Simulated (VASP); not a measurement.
Method: PBEsol GGA, VASP's PBE PAW potentials (set 64) (plane waves; VASP).

The input files of a VASP run:

INCAR:
```
SYSTEM = Sr(CuAs)2
PREC = Accurate; ENCUT = 400; LREAL = F
LASPH = T
EDIFF = 1E-7; NELM = 100; ALGO = Normal
LMAXMIX = 4
ISMEAR = -5
GGA = PS
ISIF = 2
LWAVE = F; LCHARG = T; LORBIT = 11
NEDOS = 601
LEFG = T
```

File POSCAR:
```
Sr(CuAs)2
1
   -2.0713812014     2.0713812014     5.3816790817
    2.0713812014    -2.0713812014     5.3816790817
    2.0713812014     2.0713812014    -5.3816790817
Sr Cu As
1 2 2
Direct
  0.0000000000   0.0000000000   1.0000000000
  0.2500000000   0.7500000000   0.5000000000
  0.7500000000   0.2500000000   0.5000000000
  0.6285381426   0.6285381426   0.0000000000
  0.3714618574   0.3714618574   0.0000000000
```

File KPOINTS:
```
kpoints
0
Gamma
12 12 12
0 0 0
```

POTCAR, in this order: Sr_sv Cu As (PBE.64 set). Program: vasp_std.

The resulting files:

OUTCAR:
```
 ion  position               nearest neighbor table
   1  0.000  0.000  0.000-   4 3.24   4 3.24   4 3.24   5 3.24   4 3.24   5 3.24   5 3.24   5 3.24
                             2 3.40   3 3.40   2 3.40   3 3.40   3 3.40   3 3.40   2 3.40   2 3.40
   2  0.250  0.750  0.500-   5 2.45   4 2.45   5 2.45   4 2.45   1 3.40   1 3.40   1 3.40   1 3.40
  LATTYP: Found a body centered tetragonal cell.
 ALAT       =     4.1427624028
 C/A-ratio  =     2.5981113848
 Subroutine PRICEL returns:
 Original cell was already a primitive cell.
 Subroutine GETGRP returns: Found 16 space group operations
The static configuration has the point symmetry D_4h.
The dynamic configuration has the point symmetry D_4h.
 Subroutine INISYM returns: Found 16 space group operations
 Subroutine IBZKPT returns following result:
 Found    163 irreducible k-points:

 Following reciprocal coordinates:
            Coordinates               Weight
  0.000000  0.000000  0.000000      1.000000
  0.083333 -0.000000  0.000000      8.000000
  0.166667 -0.000000  0.000000      8.000000
  0.250000 -0.000000  0.000000      8.000000
  0.333333 -0.000000  0.000000      8.000000
  0.416667 -0.000000  0.000000      8.000000
  0.500000 -0.000000  0.000000      4.000000
  0.083333  0.083333  0.000000      8.000000
  0.166667  0.083333  0.000000     16.000000
  0.250000  0.083333  0.000000     16.000000
  0.333333  0.083333  0.000000     16.000000
  0.416667  0.083333  0.000000     16.000000
  0.500000  0.083333  0.000000     16.000000
 -0.416667  0.083333  0.000000     16.000000
 -0.333333  0.083333 -0.000000     16.000000
 -0.250000  0.083333 -0.000000     16.000000
 -0.166667  0.083333 -0.000000     16.000000
 -0.083333  0.083333  0.000000      4.000000
  0.166667  0.166667  0.000000      8.000000
  0.250000  0.166667  0.000000     16.000000
  0.333333  0.166667  0.000000     16.000000
  0.416667  0.166667  0.000000     16.000000
  0.500000  0.166667  0.000000     16.000000
 -0.416667  0.166667  0.000000     16.000000
 -0.333333  0.166667 -0.000000     16.000000
 -0.250000  0.166667 -0.000000     16.000000
 -0.166667  0.166667  0.000000      4.000000
  0.250000  0.250000  0.000000      8.000000
  0.333333  0.250000  0.000000     16.000000
  0.416667  0.250000  0.000000     16.000000
  0.500000  0.250000  0.000000     16.000000
 -0.416667  0.250000  0.000000     16.000000
 -0.333333  0.250000 -0.000000     16.000000
 -0.250000  0.250000  0.000000      4.000000
  0.333333  0.333333  0.000000      8.000000
  0.416667  0.333333  0.000000     16.000000
  0.500000  0.333333  0.000000     16.000000
 -0.416667  0.333333  0.000000     16.000000
 -0.333333  0.333333  0.000000      4.000000
  0.416667  0.416667  0.000000      8.000000
   k-points           NKPTS =    163   k-points in BZ     NKDIM =    163   number of bands    NBANDS=     25
   number of dos      NEDOS =    601   number of ions     NIONS =      5
   total plane-waves  NPLWV =  64000
   dimension x,y,z NGX =    40 NGY =   40 NGZ =   40
   dimension x,y,z NGXF=    80 NGYF=   80 NGZF=   80
   ions per type =               1   2   2
   PREC   = accura    normal or accurate (medium, high low for compatibility)
   ISTART =      0    job   : 0-new  1-cont  2-samecut
   ICHARG =      2    charge: 1-file 2-atom 10-const
   ISPIN  =      1    spin polarized calculation?
   LNONCOLLINEAR =      F non collinear calculations
   LSORBIT =      F    spin-orbit coupling
   INIWAV =      1    electr: 0-lowe 1-rand  2-diag
   ENCUT  =  400.0 eV  29.40 Ry    5.42 a.u.   9.99  9.99  9.99*2*pi/ulx,y,z
   NELM   =    100;   NELMIN=  2; NELMDL= -5     # of ELM steps
   EDIFF  = 0.1E-06   stopping-criterion for ELM
   LREAL  =      F    real-space projection
...
```

File OSZICAR:
```
       N       E                     dE             d eps       ncg     rms          rms(c)
DAV:   1     0.312480009914E+03    0.31248E+03   -0.16146E+04  8150   0.164E+03
DAV:   2     0.379902187505E+01   -0.30868E+03   -0.30301E+03  8234   0.368E+02
DAV:   3    -0.257815353656E+02   -0.29581E+02   -0.28907E+02 11955   0.130E+02
DAV:   4    -0.271715107476E+02   -0.13900E+01   -0.13832E+01 14137   0.258E+01
DAV:   5    -0.272020332885E+02   -0.30523E-01   -0.30482E-01 11548   0.314E+00    0.293E+01
DAV:   6    -0.304615137186E+02   -0.32595E+01   -0.12880E+02 11002   0.224E+02    0.181E+01
DAV:   7    -0.233350241809E+02    0.71265E+01   -0.29169E+01 10110   0.113E+02    0.666E+00
DAV:   8    -0.236362107157E+02   -0.30119E+00   -0.79661E+00 13522   0.521E+01    0.588E+00
DAV:   9    -0.233382537280E+02    0.29796E+00   -0.25594E+00 12346   0.332E+01    0.149E+00
DAV:  10    -0.233474575755E+02   -0.92038E-02   -0.14380E-01 13017   0.712E+00    0.101E+00
DAV:  11    -0.233451928977E+02    0.22647E-02   -0.12970E-02 14298   0.191E+00    0.595E-01
DAV:  12    -0.233446949024E+02    0.49800E-03   -0.17917E-03 13187   0.418E-01    0.149E-01
DAV:  13    -0.233443855200E+02    0.30938E-03   -0.59399E-04 13952   0.541E-01    0.306E-02
DAV:  14    -0.233443477778E+02    0.37742E-04   -0.31519E-04 13259   0.285E-01    0.228E-02
DAV:  15    -0.233443517779E+02   -0.40001E-05   -0.26342E-05 12710   0.409E-02    0.144E-02
DAV:  16    -0.233443593988E+02   -0.76209E-05   -0.13535E-05 13067   0.845E-02    0.128E-02
DAV:  17    -0.233443583533E+02    0.10455E-05   -0.31236E-06  8701   0.109E-02    0.288E-03
DAV:  18    -0.233443585568E+02   -0.20344E-06   -0.89910E-08  5433   0.268E-03    0.204E-03
DAV:  19    -0.233443582847E+02    0.27202E-06   -0.48169E-08  4811   0.462E-03    0.906E-04
DAV:  20    -0.233443588239E+02   -0.53913E-06   -0.27319E-08  4779   0.413E-03    0.350E-04
DAV:  21    -0.233443584708E+02    0.35306E-06   -0.15663E-08  4633   0.292E-03    0.137E-04
DAV:  22    -0.233443584876E+02   -0.16809E-07   -0.69607E-09  4650   0.864E-04
   1 F= -.23344358E+02 E0= -.23344358E+02  d E =0.000000E+00
```

OUTCAR:
```
------------------------ aborting loop because EDIFF is reached ----------------------------------------
  FORCE on cell =-STRESS in cart. coord.  units (eV):
  Direction    XX          YY          ZZ          XY          YZ          ZX
  --------------------------------------------------------------------------------------
  Total       -0.0150689     -0.0150689     -0.2311754      0.0000000      0.0000000      0.0000000
  in kB       -0.2613928     -0.2613928     -4.0100921      0.0000000      0.0000000      0.0000000
  external PRESSURE =      -1.5109592 kB  Pullay stress =       0.0000000 kB
  volume of cell :       92.36
      direct lattice vectors                 reciprocal lattice vectors
    -2.071381201  2.071381201  5.381679082     0.000000000  0.241384830  0.092907807
     2.071381201 -2.071381201  5.381679082     0.241384830  0.000000000  0.092907807
     2.071381201  2.071381201 -5.381679082     0.241384830  0.241384830  0.000000000
  FREE ENERGIE OF THE ION-ELECTRON SYSTEM (eV)
  ---------------------------------------------------
  free  energy   TOTEN  =       -23.3443584876 eV

  energy  without entropy=      -23.3443584876  energy(sigma->0) =      -23.34435849

 total charge

# of ion       s       p       d       tot
------------------------------------------
    1        2.006   5.741   0.259   8.006
    2        0.414   0.392   9.194   9.999
    3        0.414   0.392   9.194   9.999
    4        1.229   1.517   0.051   2.796
    5        1.229   1.517   0.051   2.796
--------------------------------------------------
tot          5.291   9.559  18.747  33.598
```
(Selected blocks of OUTCAR.)

For a metal the tetrahedron method with Blöchl corrections gives inexact stress and forces.

The structure comes from a computed database's Cu2SrAs2 entry (I4/mmm); how it stands against other phases isn't given here. It was relaxed first.
